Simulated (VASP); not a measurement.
OSZICAR of a VASP run on Ga₃₇N₃₅:

OSZICAR:
```
...
RMM:   6    -0.407847243118E+03    0.66375E-05   -0.11482E-04   712   0.187E-02    0.128E-02
RMM:   7    -0.407847244908E+03   -0.17899E-05   -0.16671E-05   447   0.841E-03
   7 F= -.40784724E+03 E0= -.40784703E+03  d E =-.157491E+00  mag=     1.0000
       N       E                     dE             d eps       ncg     rms          rms(c)
DAV:   1    -0.407887129231E+03   -0.39886E-01   -0.10299E+01   728   0.818E+00    0.583E-01
RMM:   2    -0.407900534438E+03   -0.13405E-01   -0.17602E-01   729   0.914E-01    0.252E-01
RMM:   3    -0.407902006882E+03   -0.14724E-02   -0.29088E-02   790   0.344E-01    0.187E-01
RMM:   4    -0.407901362108E+03    0.64477E-03   -0.39658E-03   738   0.140E-01    0.845E-02
RMM:   5    -0.407901342194E+03    0.19914E-04   -0.13126E-03   740   0.769E-02    0.397E-02
RMM:   6    -0.407901351914E+03   -0.97198E-05   -0.30619E-04   827   0.337E-02    0.225E-02
RMM:   7    -0.407901354287E+03   -0.23732E-05   -0.89522E-05   705   0.169E-02
   8 F= -.40790135E+03 E0= -.40790127E+03  d E =-.541094E-01  mag=     1.0000
       N       E                     dE             d eps       ncg     rms          rms(c)
DAV:   1    -0.407904475184E+03   -0.31233E-02   -0.36012E+00   760   0.484E+00    0.344E-01
RMM:   2    -0.407909197339E+03   -0.47222E-02   -0.61486E-02   728   0.541E-01    0.150E-01
RMM:   3    -0.407909723033E+03   -0.52569E-03   -0.10207E-02   791   0.204E-01    0.110E-01
RMM:   4    -0.407909499619E+03    0.22341E-03   -0.14239E-03   739   0.839E-02    0.478E-02
RMM:   5    -0.407909498347E+03    0.12728E-05   -0.42528E-04   745   0.444E-02    0.220E-02
RMM:   6    -0.407909501915E+03   -0.35683E-05   -0.95986E-05   685   0.194E-02
   9 F= -.40790950E+03 E0= -.40790945E+03  d E =-.622570E-01  mag=     1.0000
       N       E                     dE             d eps       ncg     rms          rms(c)
DAV:   1    -0.407927299470E+03   -0.17801E-01   -0.89974E+00   728   0.756E+00    0.517E-01
RMM:   2    -0.407938432820E+03   -0.11133E-01   -0.14642E-01   728   0.826E-01    0.226E-01
RMM:   3    -0.407939807302E+03   -0.13745E-02   -0.24827E-02   791   0.315E-01    0.166E-01
RMM:   4    -0.407939321764E+03    0.48554E-03   -0.33838E-03   744   0.128E-01    0.727E-02
RMM:   5    -0.407939343082E+03   -0.21318E-04   -0.94101E-04   755   0.654E-02    0.324E-02
RMM:   6    -0.407939358987E+03   -0.15905E-04   -0.24001E-04   819   0.285E-02    0.186E-02
RMM:   7    -0.407939360995E+03   -0.20079E-05   -0.31179E-05   491   0.118E-02
  10 F= -.40793936E+03 E0= -.40793932E+03  d E =-.298591E-01  mag=     1.0000
       N       E                     dE             d eps       ncg     rms          rms(c)
DAV:   1    -0.407939618514E+03   -0.25953E-03   -0.44058E-01   784   0.167E+00    0.114E-01
RMM:   2    -0.407940167233E+03   -0.54872E-03   -0.71619E-03   728   0.182E-01    0.504E-02
RMM:   3    -0.407940237348E+03   -0.70115E-04   -0.12384E-03   791   0.698E-02    0.365E-02
RMM:   4    -0.407940214511E+03    0.22837E-04   -0.17062E-04   740   0.287E-02    0.159E-02
RMM:   5    -0.407940215881E+03   -0.13693E-05   -0.46117E-05   579   0.147E-02
  11 F= -.40794022E+03 E0= -.40794018E+03  d E =-.307140E-01  mag=     1.0000
       N       E                     dE             d eps       ncg     rms          rms(c)
DAV:   1    -0.407949974647E+03   -0.97601E-02   -0.29727E+00   728   0.439E+00    0.320E-01
RMM:   2    -0.407953822936E+03   -0.38483E-02   -0.52529E-02   728   0.508E-01    0.149E-01
RMM:   3    -0.407954261160E+03   -0.43822E-03   -0.90359E-03   801   0.191E-01    0.110E-01
RMM:   4    -0.407954029935E+03    0.23123E-03   -0.13966E-03   737   0.820E-02    0.420E-02
RMM:   5    -0.407954039232E+03   -0.92969E-05   -0.36079E-04   782   0.397E-02    0.243E-02
RMM:   6    -0.407954031269E+03    0.79632E-05   -0.81942E-05   673   0.176E-02
  12 F= -.40795403E+03 E0= -.40795400E+03  d E =-.138154E-01  mag=     1.0000
       N       E                     dE             d eps       ncg     rms          rms(c)
DAV:   1    -0.407954384998E+03   -0.34577E-03   -0.20340E-01   856   0.115E+00    0.853E-02
RMM:   2    -0.407954665107E+03   -0.28011E-03   -0.36923E-03   728   0.135E-01    0.409E-02
RMM:   3    -0.407954694069E+03   -0.28962E-04   -0.62744E-04   804   0.507E-02    0.295E-02
RMM:   4    -0.407954678185E+03    0.15884E-04   -0.10247E-04   736   0.221E-02    0.112E-02
RMM:   5    -0.407954678666E+03   -0.48120E-06   -0.20296E-05   452   0.101E-02
  13 F= -.40795468E+03 E0= -.40795465E+03  d E =-.144628E-01  mag=     1.0000
       N       E                     dE             d eps       ncg     rms          rms(c)
DAV:   1    -0.407956500684E+03   -0.18225E-02   -0.14070E+00   728   0.301E+00    0.227E-01
RMM:   2    -0.407958520931E+03   -0.20202E-02   -0.26202E-02   730   0.349E-01    0.101E-01
RMM:   3    -0.407958691832E+03   -0.17090E-03   -0.41425E-03   791   0.129E-01    0.745E-02
RMM:   4    -0.407958566699E+03    0.12513E-03   -0.71167E-04   732   0.582E-02    0.253E-02
RMM:   5    -0.407958571901E+03   -0.52027E-05   -0.16198E-04   779   0.269E-02    0.150E-02
RMM:   6    -0.407958570084E+03    0.18173E-05   -0.44286E-05   553   0.126E-02
  14 F= -.40795857E+03 E0= -.40795855E+03  d E =-.389142E-02  mag=     1.0000
       N       E                     dE             d eps       ncg     rms          rms(c)
DAV:   1    -0.407958584238E+03   -0.12336E-04   -0.67425E-03   880   0.208E-01    0.158E-02
RMM:   2    -0.407958591572E+03   -0.73347E-05   -0.11921E-04   711   0.234E-02    0.607E-03
RMM:   3    -0.407958592088E+03   -0.51552E-06   -0.17069E-05   462   0.864E-03    0.447E-03
RMM:   4    -0.407958591658E+03    0.42996E-06   -0.27986E-06   431   0.360E-03
  15 F= -.40795859E+03 E0= -.40795858E+03  d E =-.391299E-02  mag=     1.0000
       N       E                     dE             d eps       ncg     rms          rms(c)
DAV:   1    -0.407959557976E+03   -0.96589E-03   -0.40754E-01   728   0.163E+00    0.124E-01
RMM:   2    -0.407960168776E+03   -0.61080E-03   -0.76248E-03   728   0.191E-01    0.552E-02
RMM:   3    -0.407960240751E+03   -0.71974E-04   -0.13066E-03   799   0.708E-02    0.399E-02
RMM:   4    -0.407960208614E+03    0.32137E-04   -0.18998E-04   732   0.308E-02    0.135E-02
RMM:   5    -0.407960209889E+03   -0.12752E-05   -0.43333E-05   548   0.141E-02
  16 F= -.40796021E+03 E0= -.40796019E+03  d E =-.161823E-02  mag=     1.0000
       N       E                     dE             d eps       ncg     rms          rms(c)
DAV:   1    -0.407960219253E+03   -0.10639E-04   -0.47509E-03   880   0.176E-01    0.157E-02
RMM:   2    -0.407960228653E+03   -0.93999E-05   -0.11007E-04   721   0.233E-02    0.755E-03
RMM:   3    -0.407960229660E+03   -0.10069E-05   -0.16950E-05   447   0.882E-03    0.540E-03
RMM:   4    -0.407960229430E+03    0.22968E-06   -0.36541E-06   408   0.394E-03
  17 F= -.40796023E+03 E0= -.40796021E+03  d E =-.163777E-02  mag=     1.0000
       N       E                     dE             d eps       ncg     rms          rms(c)
DAV:   1    -0.407961042026E+03   -0.81237E-03   -0.37519E-01   728   0.156E+00    0.110E-01
RMM:   2    -0.407961544423E+03   -0.50240E-03   -0.63202E-03   730   0.175E-01    0.489E-02
RMM:   3    -0.407961615362E+03   -0.70938E-04   -0.11626E-03   800   0.666E-02    0.348E-02
RMM:   4    -0.407961592000E+03    0.23362E-04   -0.14398E-04   741   0.269E-02    0.135E-02
RMM:   5    -0.407961592965E+03   -0.96517E-06   -0.38222E-05   516   0.132E-02
  18 F= -.40796159E+03 E0= -.40796158E+03  d E =-.136354E-02  mag=     1.0000
       N       E                     dE             d eps       ncg     rms          rms(c)
DAV:   1    -0.407961600617E+03   -0.86168E-05   -0.49311E-03   880   0.179E-01    0.142E-02
RMM:   2    -0.407961608648E+03   -0.80313E-05   -0.95277E-05   713   0.217E-02    0.662E-03
RMM:   3    -0.407961609834E+03   -0.11857E-05   -0.16537E-05   445   0.853E-03    0.466E-03
RMM:   4    -0.407961609778E+03    0.56032E-07   -0.34581E-06   406   0.375E-03
  19 F= -.40796161E+03 E0= -.40796159E+03  d E =-.138035E-02  mag=     1.0000
       N       E                     dE             d eps       ncg     rms          rms(c)
DAV:   1    -0.407962161218E+03   -0.55138E-03   -0.29168E-01   728   0.138E+00    0.954E-02
RMM:   2    -0.407962550269E+03   -0.38905E-03   -0.49255E-03   731   0.155E-01    0.422E-02
RMM:   3    -0.407962608060E+03   -0.57791E-04   -0.91628E-04   805   0.587E-02    0.312E-02
RMM:   4    -0.407962590092E+03    0.17968E-04   -0.11091E-04   739   0.237E-02    0.125E-02
RMM:   5    -0.407962590257E+03   -0.16476E-06   -0.31311E-05   497   0.119E-02
  20 F= -.40796259E+03 E0= -.40796258E+03  d E =-.980479E-03  mag=     1.0000
       N       E                     dE             d eps       ncg     rms          rms(c)
DAV:   1    -0.407962601407E+03   -0.11315E-04   -0.94716E-03   880   0.248E-01    0.186E-02
RMM:   2    -0.407962615570E+03   -0.14164E-04   -0.17570E-04   730   0.293E-02    0.835E-03
RMM:   3    -0.407962617794E+03   -0.22233E-05   -0.30863E-05   510   0.114E-02    0.618E-03
RMM:   4    -0.407962617453E+03    0.34050E-06   -0.56233E-06   419   0.505E-03
  21 F= -.40796262E+03 E0= -.40796260E+03  d E =-.100768E-02  mag=     1.0000
       N       E                     dE             d eps       ncg     rms          rms(c)
DAV:   1    -0.407963023893E+03   -0.40610E-03   -0.14392E-01   728   0.967E-01    0.718E-02
RMM:   2    -0.407963226480E+03   -0.20259E-03   -0.25435E-03   728   0.112E-01    0.323E-02
RMM:   3    -0.407963256459E+03   -0.29979E-04   -0.48056E-04   810   0.424E-02    0.229E-02
RMM:   4    -0.407963247485E+03    0.89740E-05   -0.54121E-05   643   0.167E-02
  22 F= -.40796325E+03 E0= -.40796323E+03  d E =-.630032E-03  mag=     1.0000
```

### Question
Which electronic solver shows in the log?

### Answer
Both blocked Davidson (DAV) and RMM-DIIS (RMM) show: each full ionic step in the log opens with a Davidson step and goes on with RMM-DIIS. The INCAR had ALGO = Fast.

### Question
How was spin treated?

### Answer
Collinear spin (ISPIN = 2): the summary line carries one mag value, 1.00 μB in the cell.

### Question
Can the final energy be trusted as converged?

### Answer
The run converged. It stopped with EDIFF = 1E-5, NELM = 100, NSW = 60 and EDIFFG = -0.03 after 22 ionic steps (PBE GGA, plane waves, VASP's PBE PAW potentials (set 64)).  The cell is charged (-3), with a uniform compensating background, and its energy has no correction for the interaction of the charge with its periodic images. That error is large in a cell this small, so the energy can't be used for a formation energy as it stands. The supercell is sampled at Γ alone, which is coarse: total energies, pressure and levels can be off, energies of defects by several tenths of an eV.

The cell is a supercell with a defect, built from GaN (wurtzite): Ga_N, charge -3. The total moment is imposed (NUPDOWN), so this need not be the lowest spin state.
